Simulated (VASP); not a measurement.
# SbW (Fm-3m) in VASP: notebook, part 2 of 2

VASP 6.6.1. The steps go on from the part before.

### Step 3. Single point, PBE

This run uses another cell than the first one, of 21.35 Å³/atom.

Input file INCAR:

```
ALGO = Normal ; EDIFF = 1E-6
ENCUT = 500 ; GGA = PE
GGA_COMPAT = False ; ISIF = 2
ISMEAR = 0 ; LASPH = True
LCHARG = False ; LREAL = False
LWAVE = False ; NBANDS = 16
NELM = 120 ; PREC = Accurate
SIGMA = 0.1
```

Input file KPOINTS:

```
k-points
0
Gamma
  6 6 6
```

Input file POSCAR:

```
SbW
1.0
    0.0000000000      2.7742793940      2.7742793940
    2.7742793940      0.0000000000      2.7742793940
    2.7742793940      2.7742793940      0.0000000000
Sb W
1 1
Direct
    0.5000000000      0.5000000000      0.5000000000
    0.0000000000      0.0000000000      0.0000000000
```

Potentials or basis: VASP PAW PBE potentials, release 64 (Sb, W_sv).

On the command line:

```sh
$ cat potpaw_PBE.64/Sb/POTCAR potpaw_PBE.64/W_sv/POTCAR > POTCAR
$ mpirun -np 1 vasp_std > vasp.out
```

OUTCAR:

```text
EDIFF = 1E-6
   ENCUT = 500
   GGA = PE
   ISIF = 2
   ISMEAR = 0
   LASPH = True
   LREAL = False
   NELM = 120
   PREC = Accurate

 ion  position               nearest neighbor table
   1  0.500  0.500  0.500-   2 2.77   2 2.77   2 2.77   2 2.77   2 2.77   2 2.77
   2  0.000  0.000  0.000-   1 2.77   1 2.77   1 2.77   1 2.77   1 2.77   1 2.77

  LATTYP: Found a face centered cubic cell.
 ALAT       =     5.5485587880

  Lattice vectors:

 A1 = (   0.0000000000,   2.7742793940,   2.7742793940)
 A2 = (   2.7742793940,   0.0000000000,   2.7742793940)
 A3 = (   2.7742793940,   2.7742793940,   0.0000000000)

Analysis of symmetry for initial positions (statically):
=====================================================================
 Subroutine PRICEL returns:
 Original cell was already a primitive cell.

 Routine SETGRP: Setting up the symmetry group for a
 face centered cubic supercell.

 Subroutine GETGRP returns: Found 48 space group operations
 (whereof 48 operations were pure point group operations)
 out of a pool of 48 trial point group operations.

The static configuration has the point symmetry O_h .

Analysis of symmetry for dynamics (positions and initial velocities):
=====================================================================
 Subroutine PRICEL returns:
 Original cell was already a primitive cell.

 Routine SETGRP: Setting up the symmetry group for a
 face centered cubic supercell.

 Subroutine GETGRP returns: Found 48 space group operations
 (whereof 48 operations were pure point group operations)
 out of a pool of 48 trial point group operations.

The dynamic configuration has the point symmetry O_h .

 Subroutine INISYM returns: Found 48 space group operations
 (whereof 48 operations are pure point group operations),
 and found     1 'primitive' translations

----------------------------------------------------------------------------------------

                                     Primitive cell

  volume of cell :      42.7052

  direct lattice vectors                    reciprocal lattice vectors
     0.000000000  2.774279394  2.774279394    -0.180226981  0.180226981  0.180226981
     2.774279394  0.000000000  2.774279394     0.180226981 -0.180226981  0.180226981
     2.774279394  2.774279394  0.000000000     0.180226981  0.180226981 -0.180226981

  length of vectors
     3.923423545  3.923423545  3.923423545     0.312162288  0.312162288  0.312162288

  position of ions in fractional coordinates (direct lattice)
     0.500000000  0.500000000  0.500000000
     0.000000000  0.000000000  0.000000000

  ion indices of the primitive-cell ions
   primitive index   ion index
                 1           1
                 2           2

----------------------------------------------------------------------------------------

 KPOINTS: k-points

Automatic generation of k-mesh.
 Grid dimensions read from file:
 generate k-points for:    6    6    6

 Generating k-lattice:

  Cartesian coordinates                     Fractional coordinates (reciprocal lattice)
    -0.030037830  0.030037830  0.030037830     0.166666667  0.000000000  0.000000000
     0.030037830 -0.030037830  0.030037830     0.000000000  0.166666667  0.000000000
     0.030037830  0.030037830 -0.030037830     0.000000000  0.000000000  0.166666667

  Length of vectors
     0.052027048  0.052027048  0.052027048

  Shift w.r.t. Gamma in fractional coordinates (k-lattice)
     0.000000000  0.000000000  0.000000000

 Subroutine IBZKPT returns following result:
 ===========================================

 Found     16 irreducible k-points:

 Following reciprocal coordinates:
            Coordinates               Weight
  0.000000  0.000000  0.000000      1.000000
  0.166667  0.000000  0.000000      8.000000
  0.333333  0.000000  0.000000      8.000000
  0.500000  0.000000  0.000000      4.000000
  0.166667  0.166667  0.000000      6.000000
  0.333333  0.166667  0.000000     24.000000
[... 8 lines left out ...]
 -0.333333  0.333333  0.166667     24.000000
 -0.333333  0.500000  0.166667     12.000000
   k-points           NKPTS =     16   k-points in BZ     NKDIM =     16   number of bands    NBANDS=     16
   number of dos      NEDOS =    301   number of ions     NIONS =      2
   total plane-waves  NPLWV =  27000
   dimension x,y,z NGX =    30 NGY =   30 NGZ =   30
   dimension x,y,z NGXF=    60 NGYF=   60 NGZF=   60
   ions per type =               1   1
   NGX,Y,Z   is equivalent  to a cutoff of  12.71, 12.71, 12.71 a.u.
   NGXF,Y,Z  is equivalent  to a cutoff of  25.42, 25.42, 25.42 a.u.
 SYSTEM =  unknown system
   PREC   = accura    normal or accurate (medium, high low for compatibility)
   ISTART =      0    job   : 0-new  1-cont  2-samecut
   ICHARG =      2    charge: 1-file 2-atom 10-const
   ISPIN  =      1    spin polarized calculation?
   LNONCOLLINEAR =      F non collinear calculations
   LSORBIT =      F    spin-orbit coupling
   LASPH  =      T    aspherical Exc in radial PAW
   ENCUT  =  500.0 eV  36.75 Ry    6.06 a.u.   7.15  7.15  7.15*2*pi/ulx,y,z
   NELM   =    120;   NELMIN=  2; NELMDL= -5     # of ELM steps
   EDIFF  = 0.1E-05   stopping-criterion for ELM
   LREAL  =      F    real-space projection
   EDIFFG = 0.1E-04   stopping-criterion for IOM
   NSW    =      0    number of steps for IOM
   IBRION =     -1    ionic relax: 0-MD 1-quasi-New 2-CG
   NFREE  =      0    steps in history (QN), initial steepest desc. (CG)
   ISIF   =      2    stress and relaxation
   ISYM   =      2    0-nonsym 1-usesym 2-fastsym
   POTIM  = 0.5000    time-step for ionic-motion
   TEBEG  =    0.0;   TEEND  =   0.0 temperature during run
   PSTRESS=    0.0 pullay stress
   NELECT =      19.0000    total number of electrons
   NUPDOWN=      -1.0000    fix difference up-down
   EMIN   =  10.00;   EMAX   =-10.00  energy-range for DOS
   EFERMI =   0.00;   METHOD = LEGACY
   ISMEAR =     0;   SIGMA  =   0.10  broadening in eV -4-tet -1-fermi 0-gaus
   EFERMI_NEDOS =   21; number of points for ismear=-14 and -15
   IALGO  =     38    algorithm
   IMIX   =      4    mixing-type and parameters
     AMIX     =   0.40;   BMIX     =  1.00
     AMIX_MAG =   1.60;   BMIX_MAG =  1.00
  volume/ion in A,a.u.               =      21.35       144.09
  Fermi-wavevector in a.u.,A,eV,Ry     =   1.249777  2.361736 21.251516  1.561942
  Thomas-Fermi vector in A             =   2.383802
   LORBIT       =      0    0 simple, 1 ext, 2 COOP (PROOUT), +10 PAW based schemes
   GGA     = PE    functional components
   LHFCALC =     F    Hartree Fock is set to
   AEXX    =    0.0000 exact exchange contribution
   IVDW    =     0    specifies the selected vdW correction
   LEPSILON=     F    determine dielectric tensor
   LRPA    =     F    only Hartree local field effects (RPA)
 non-spin polarized calculation
 Gauss-broadening in eV      SIGMA  =   0.10
  energy-cutoff  :      500.00
  volume of cell :       42.71
 maximum number of plane-waves:      1106
 NGX is ok and might be reduce to    30
   NGX = 15   NGY = 15   NGZ = 15

 number of electron      19.0000002 magnetization

 Free energy of the ion-electron system (eV)
  ---------------------------------------------------
  ext. energy  EPLUGINS =         0.00000000
  ---------------------------------------------------
  free energy    TOTEN  =       -14.38262280 eV

  energy without entropy =      -14.36173965  energy(sigma->0) =      -14.37218123

 E-fermi :   9.7651     XC(G=0): -11.5072

 val. band max:        9.7601570796   @ k =   0.5000   0.0000   0.0000
 cond. band min:       9.7803892857   @ k =  -0.3333   0.3333   0.0000
 fundamental gap:      0.0202322061
 Fermi energy:         9.7651092127

 k-point     1 :       0.0000    0.0000    0.0000
  band No.  band energies     occupation
      1     -64.5924      2.00000
      2     -28.8226      2.00000
      3     -28.8226      2.00000
      4     -28.8226      2.00000
      5      -2.8123      2.00000
      6       8.2008      2.00000
[... 8 lines left out ...]
     15      16.4725      0.00000
     16      21.1765      0.00000
[... 267 lines left out ...]
 k-point    16 :      -0.3333    0.5000    0.1667
  band No.  band energies     occupation
      1     -64.5910      2.00000
      2     -28.8546      2.00000
      3     -28.8437      2.00000
      4     -28.8364      2.00000
      5      -0.2593      2.00000
      6       5.0200      2.00000
[... 8 lines left out ...]
     15      18.5949      0.00000
     16      19.5489      0.00000

------------------------ aborting loop because EDIFF is reached ----------------------------------------

  FORCE on cell =-STRESS in cart. coord.  units (eV):
  Direction    XX          YY          ZZ          XY          YZ          ZX
  --------------------------------------------------------------------------------------
  -------------------------------------------------------------------------------------
  Total        0.0500546      0.0500546      0.0500546      0.0000000      0.0000000      0.0000000
  in kB        1.8779075      1.8779075      1.8779075      0.0000000      0.0000000      0.0000000
  external PRESSURE =       1.8779075 kB  Pullay stress =       0.0000000 kB

 VOLUME and BASIS-vectors are now :
 -----------------------------------------------------------------------------
  energy-cutoff  :      500.00
  volume of cell :       42.71
      direct lattice vectors                 reciprocal lattice vectors
     0.000000000  2.774279394  2.774279394    -0.180226981  0.180226981  0.180226981
     2.774279394  0.000000000  2.774279394     0.180226981 -0.180226981  0.180226981
     2.774279394  2.774279394  0.000000000     0.180226981  0.180226981 -0.180226981

 POSITION                                       TOTAL-FORCE (eV/Angst)
 -----------------------------------------------------------------------------------
      2.77428      2.77428      2.77428         0.000000     -0.000000     -0.000000
      0.00000      0.00000      0.00000        -0.000000      0.000000      0.000000
 -----------------------------------------------------------------------------------
    total drift:                               -0.000000      0.000000      0.000000

  FREE ENERGIE OF THE ION-ELECTRON SYSTEM (eV)
  ---------------------------------------------------
  free  energy   TOTEN  =       -14.3826228003 eV

  energy  without entropy=      -14.3617396514  energy(sigma->0) =      -14.37218123
```

OSZICAR:

```text
N       E                     dE             d eps       ncg     rms          rms(c)
DAV:   1     0.122766717480E+03    0.12277E+03   -0.89332E+03   512   0.111E+03
DAV:   2    -0.117832708760E+02   -0.13455E+03   -0.13193E+03   696   0.299E+02
DAV:   3    -0.149371223880E+02   -0.31539E+01   -0.31460E+01   568   0.477E+01
DAV:   4    -0.149745187989E+02   -0.37396E-01   -0.37395E-01   736   0.591E+00
DAV:   5    -0.149755808238E+02   -0.10620E-02   -0.10620E-02   624   0.854E-01    0.134E+01
DAV:   6    -0.144103863028E+02    0.56519E+00   -0.21349E+00   536   0.110E+01    0.396E+00
DAV:   7    -0.143900572249E+02    0.20329E-01   -0.68568E-02   552   0.204E+00    0.278E+00
DAV:   8    -0.143827234285E+02    0.73338E-02   -0.15571E-02   608   0.770E-01    0.110E-01
DAV:   9    -0.143826175169E+02    0.10591E-03   -0.46366E-04   592   0.139E-01    0.513E-02
DAV:  10    -0.143826256124E+02   -0.80954E-05   -0.86848E-05   608   0.868E-02    0.123E-02
DAV:  11    -0.143826241501E+02    0.14622E-05   -0.32689E-06   632   0.181E-02    0.421E-03
DAV:  12    -0.143826229980E+02    0.11522E-05   -0.40106E-07   392   0.572E-03    0.140E-03
DAV:  13    -0.143826228003E+02    0.19772E-06   -0.53034E-08   288   0.183E-03
   1 F= -.14382623E+02 E0= -.14372181E+02  d E =-.208831E-01
```

stdout:

```text
POSCAR found type information on POSCAR SbW
 POSCAR found :  2 types and       2 ions
 scaLAPACK will be used
 LDA part: xc-table for (Slater+PW92), standard interpolation
 POSCAR, INCAR and KPOINTS ok, starting setup
 FFT: planning ... GRIDC
 FFT: planning ... GRID_SOFT
 FFT: planning ... GRID
 WAVECAR not read
 entering main loop
```

Wall time 11 s (1 thread of Intel Xeon (Emerald Rapids), shared host); peak memory 0.17 GiB.

Results:

- Free energy: -14.3826 eV
- Pressure: 0.2 GPa
- Band gap on the k mesh: zero (an odd number of electrons rules out a gap without spin polarisation)

Levels at points of the mesh, in eV from the Fermi level:
```tsv
k point	band 6	band 7	band 8	band 9	band 10	band 11	band 12	band 13	band 14	band 15
(0.00, 0.00, 0.00)	-1.56	-1.56	-1.56	-1.06	-1.06	0.77	0.77	0.77	5.17	6.71
(0.50, 0.00, 0.00)	-7.10	-3.92	-3.92	0.00	0.00	0.29	3.45	5.66	5.66	6.74
(0.50, 0.50, 0.00)	-4.95	-3.00	-1.77	-1.77	-0.30	0.07	0.62	0.62	3.62	9.34
```

Caveat: spin-orbit coupling is left out, which moves the levels of the heavy elements; an odd number of electrons without spin polarisation forces a metal; a magnetic or distorted state may lie lower.

### Step 4. Relaxation of cell and atoms, PBE

This run uses another cell than the first one, of 21.34 Å³/atom.

Input file INCAR:

```
PREC = Accurate
ENCUT = 500
EDIFF = 1E-7
ISMEAR = -1
SIGMA = 0.15
LREAL = F
LASPH = T
NELM = 120
ALGO = Normal
ISIF = 3
LWAVE = F
LCHARG = F
GGA = PE
IBRION = 2
NSW = 80
EDIFFG = -0.001
GGA_COMPAT = F
NELMIN = 4
```

Input file KPOINTS:

```
Automatic mesh
0
Gamma
  14 14 14
```

Input file POSCAR:

```
SbW
1.0
    0.0000000000      2.7739171441      2.7739171441
    2.7739171441      0.0000000000      2.7739171441
    2.7739171441      2.7739171441      0.0000000000
Sb W
1 1
Direct
    0.5000000000      0.5000000000      0.5000000000
    0.0000000000      0.0000000000      0.0000000000
```

Potentials or basis: VASP PAW PBE potentials, release 64 (Sb, W_sv).

On the command line:

```sh
$ cat potpaw_PBE.64/Sb/POTCAR potpaw_PBE.64/W_sv/POTCAR > POTCAR
$ mpirun -np 1 vasp_std > vasp.out
```

OUTCAR:

```text
PREC = Accurate
   ENCUT = 500
   EDIFF = 1E-7
   ISMEAR = -1
   LREAL = F
   LASPH = T
   NELM = 120
   ISIF = 3
   GGA = PE
   IBRION = 2
   NSW = 80
   EDIFFG = -0.001
   NELMIN = 4

 ion  position               nearest neighbor table
   1  0.500  0.500  0.500-   2 2.77   2 2.77   2 2.77   2 2.77   2 2.77   2 2.77
   2  0.000  0.000  0.000-   1 2.77   1 2.77   1 2.77   1 2.77   1 2.77   1 2.77

  LATTYP: Found a face centered cubic cell.
 ALAT       =     5.5478342882

  Lattice vectors:

 A1 = (   0.0000000000,   2.7739171441,   2.7739171441)
 A2 = (   2.7739171441,   0.0000000000,   2.7739171441)
 A3 = (   2.7739171441,   2.7739171441,   0.0000000000)

Analysis of symmetry for initial positions (statically):
=====================================================================
 Subroutine PRICEL returns:
 Original cell was already a primitive cell.

 Routine SETGRP: Setting up the symmetry group for a
[... 303 lines left out ...]
      8       8.1496      1.99990
      9       8.6463      1.99726
     10       8.6463      1.99726
     11      10.4414      0.00921
     12      10.4414      0.00921
     13      10.4414      0.00921
[... 354 lines left out ...]
  band No.  band energies     occupation
      1     -64.6452      2.00000
      2     -28.8961      2.00000
      3     -28.8813      2.00000
      4     -28.8793      2.00000
      5      -1.7739      2.00000
      6       5.2944      2.00000
      7       6.6531      2.00000
      8       7.0963      2.00000
      9       8.3076      1.99971
     10       9.1507      1.92379
     11      10.2735      0.02793
     12      11.9162      0.00000
     13      13.2865      0.00000

 [... further k-points ...]

------------------------ aborting loop because EDIFF is reached ----------------------------------------

  FORCE on cell =-STRESS in cart. coord.  units (eV):
  Direction    XX          YY          ZZ          XY          YZ          ZX
  --------------------------------------------------------------------------------------
  -------------------------------------------------------------------------------------
  Total       -0.0018801     -0.0018801     -0.0018801      0.0000000     -0.0000000      0.0000000
  in kB       -0.0701305     -0.0701305     -0.0701305      0.0000000     -0.0000000      0.0000000
  external PRESSURE =      -0.0701305 kB  Pullay stress =       0.0000000 kB
[... 17 lines left out ...]
  FREE ENERGIE OF THE ION-ELECTRON SYSTEM (eV)
  ---------------------------------------------------
  free  energy   TOTEN  =       -14.4933204957 eV

  energy  without entropy=      -14.2517146239  energy(sigma->0) =      -14.37251756

 reached required accuracy - stopping structural energy minimisation
```

Run time: 2.2 min. Hardware: 1 thread of Intel Xeon 8481C, shared host; peak memory 0.22 GiB.

Results:

| Quantity | Value |
| --- | --- |
| Free energy | -14.4933 eV |
| Relaxed volume | 21.48 Å³/atom |
| Relaxed cell | a = 3.931 Å, b = 3.931 Å, c = 3.931 Å, α = 60.00°, β = 60.00°, γ = 60.00° |
| Space group after relaxing (to 0.1 Å) | Fm-3m (No. 225) |
| Energy gained by relaxing | 0.3 meV/atom |
| Ionic steps | 4 |
| Pressure after relaxing | 0.0 GPa |
| Band gap on the k mesh | zero (an odd number of electrons rules out a gap without spin polarisation) |

Step by step:
```
step  energy change (eV)  largest force (eV/Å)  pressure (GPa)  volume (Å³)
   1              0.0000                0.0000            0.79        42.69
   2              0.0008                0.0000           -1.14        43.34
   3             -0.0006                0.0000            0.01        42.95
   4             -0.0006                0.0000           -0.01        42.95
```

Final structure:
```xyz
2
Lattice="0.0000 2.7796 2.7796 2.7796 0.0000 2.7796 2.7796 2.7796 0.0000" Properties=species:S:1:pos:R:3 pbc="T T T"
Sb    2.7796    2.7796    2.7796
W     2.7796    0.0000    2.7796
```

Caveat: the highest band is partly filled, so the run has too few bands; spin-orbit coupling is left out, which moves the levels of the heavy elements; an odd number of electrons without spin polarisation forces a metal; a magnetic or distorted state may lie lower.

### Step 5. Single point, PBE

Input file INCAR:

```
ALGO = Normal ; EDIFF = 1E-6
ENCUT = 500 ; GGA = PE
GGA_COMPAT = F ; ISIF = 2
ISMEAR = -1 ; LASPH = T
LCHARG = F ; LREAL = F
LWAVE = F ; NBANDS = 16
NELM = 120 ; PREC = Accurate
SIGMA = 0.15
```

Input file KPOINTS:

```
k-points
0
Gamma
  14 14 14
```

Input file POSCAR:

```
SbW
1.0
    0.0000000000      2.7795224572      2.7795224572
    2.7795224572      0.0000000000      2.7795224572
    2.7795224572      2.7795224572      0.0000000000
Sb W
1 1
Direct
    0.5000000000      0.5000000000      0.5000000000
    0.0000000000      0.0000000000      0.0000000000
```

On the command line:

```sh
$ cat potpaw_PBE.64/Sb/POTCAR potpaw_PBE.64/W_sv/POTCAR > POTCAR
$ mpirun -np 1 vasp_std > vasp.out
```

Run time: 63 s. Hardware: 1 thread of Intel Xeon 8481C, shared host; peak memory 0.22 GiB.

The run converged. Its results:

```
Free energy            : -14.4934 eV
Pressure               : 0.0 GPa
Band gap on the k mesh : zero (an odd number of electrons rules out a gap without spin polarisation)
```

Levels at points of the mesh, in eV from the Fermi level:
| k point | band 6 | band 7 | band 8 | band 9 | band 10 | band 11 | band 12 | band 13 | band 14 | band 15 |
| --- | --- | --- | --- | --- | --- | --- | --- | --- | --- | --- |
| (0.00, 0.00, 0.00) | -1.49 | -1.49 | -1.49 | -0.99 | -0.99 | 0.81 | 0.81 | 0.81 | 5.15 | 6.77 |
| (0.50, 0.00, 0.00) | -7.01 | -3.84 | -3.84 | 0.06 | 0.06 | 0.35 | 3.49 | 5.69 | 5.69 | 6.75 |
| (0.50, 0.50, 0.00) | -4.88 | -2.91 | -1.72 | -1.72 | -0.24 | 0.12 | 0.69 | 0.69 | 3.64 | 9.36 |

Caveat: spin-orbit coupling is left out, which moves the levels of the heavy elements; an odd number of electrons without spin polarisation forces a metal; a magnetic or distorted state may lie lower.

### Step 6. Overview

| task | cell | k mesh | smearing | gap on the mesh (eV) | pressure (GPa) |
| --- | --- | --- | --- | --- | --- |
| single point | a = 3.931 Å, angles 60.0°, 2 atoms | 14 × 14 × 14 | fermi-dirac 0.15 eV | none | 0.0 |
| single point | a = 3.923 Å, angles 60.0°, 2 atoms | 6 × 6 × 6 | gaussian 0.1 eV | none | 0.2 |
| relaxation of cell and atoms | relaxed from a = 3.923 Å, angles 60.0°, 2 atoms | 14 × 14 × 14 | fermi-dirac 0.15 eV | none | 0.0 |

Alike in all rows: level PBE; potentials or basis VASP PAW PBE potentials, release 64 (Sb, W_sv); no spin polarisation; cutoff (eV) 500.

Caveats: spin-orbit coupling is left out, which moves the levels of the heavy elements; an odd number of electrons without spin polarisation forces a metal; a magnetic or distorted state may lie lower; the highest band is partly filled, so the run has too few bands (at least some runs).

Total energies depend on the potentials used, so only differences within one code and one set of settings carry meaning.

The gap in the log of VASP goes by the Fermi energy; the results here count the filled bands.